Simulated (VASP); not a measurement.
VASP runs on NbAs (space group I4_1md) share one base input (PBE GGA, plane waves, VASP's PBE PAW potentials (set 64)) and change the settings named in each case.

### INCAR
```
SYSTEM = NbAs
PREC = Accurate; ENCUT = 300; LREAL = F
LASPH = T
EDIFF = 1E-6; NELM = 100; ALGO = Normal
LMAXMIX = 4
ISMEAR = 0; SIGMA = 0.1
GGA = PE
ISIF = 2
LWAVE = F; LCHARG = F
```

**KPOINTS**
```
Regular mesh
0
gamma
 8 8 8
0 0 0
```

POSCAR:
```
NbAs
1
   -1.7084840000     1.7084840000     5.8205880000
    1.7084840000    -1.7084840000     5.8205880000
    1.7084840000     1.7084840000    -5.8205880000
Nb As
2 2
Direct
  0.7497200000   0.7497200000   0.0000000000
  0.4997200000   0.9997200000   0.5000000000
  0.1672800000   0.1672800000   0.0000000000
  0.9172800000   0.4172800000   0.5000000000
```

POTCAR, in this order: Nb_sv As (PBE.64 set). Program: vasp_std.

| change | E(σ→0) (eV/atom) | pressure (GPa) | largest force (eV/Å) | −TS (eV) |
|---|---|---|---|---|
| base run | -8.1099 | 7.40 | 0.060 | -0.0054 |
| GGA removed, POTCAR Nb_sv As (LDA.64 set) | -9.0903 | (withheld) | (withheld) | -0.0054 |
| GGA_COMPAT = .FALSE., LNONCOLLINEAR = .TRUE., LSORBIT = .TRUE., MAGMOM = 0.0 0.0 0.0 0.0 0.0 0.0 0.0 0.0 0.0 0.0 0.0 0.0, program vasp_ncl | -8.1591 | (withheld) | (withheld) | (withheld) |
| KPOINTS 3×3×3 Γ-centred mesh | -8.0574 | 8.40 | 0.044 | -0.0009 |

Complete the blanks.

- GGA_COMPAT = .FALSE., LNONCOLLINEAR = .TRUE., LSORBIT = .TRUE., MAGMOM = 0.0 0.0 0.0 0.0 0.0 0.0 0.0 0.0 0.0 0.0 0.0 0.0, program vasp_ncl, pressure (GPa): 7.41
- GGA_COMPAT = .FALSE., LNONCOLLINEAR = .TRUE., LSORBIT = .TRUE., MAGMOM = 0.0 0.0 0.0 0.0 0.0 0.0 0.0 0.0 0.0 0.0 0.0 0.0, program vasp_ncl, largest force (eV/Å): 0.061
- GGA_COMPAT = .FALSE., LNONCOLLINEAR = .TRUE., LSORBIT = .TRUE., MAGMOM = 0.0 0.0 0.0 0.0 0.0 0.0 0.0 0.0 0.0 0.0 0.0 0.0, program vasp_ncl, −TS (eV): -0.0051
- GGA removed, POTCAR Nb_sv As (LDA.64 set), pressure (GPa): -1.53
- GGA removed, POTCAR Nb_sv As (LDA.64 set), largest force (eV/Å): 0.053

Energies of different potentials or functionals have different zeros.  At 300 eV the pressure can carry a Pulay error.

Left out are runs that ran out of time, are held back, or changed the cell or the kind of run, fixed moments of cells without a moment, rows past the twelfth, gaps on odd meshes, pressures of charged cells and columns that move by less than the noise.

The structure comes from a computed database's NbAs entry; how it stands against other phases isn't given here. The cell was not relaxed at this level, forces remain on its atoms, its lattice was scaled by up to 2.5 %.
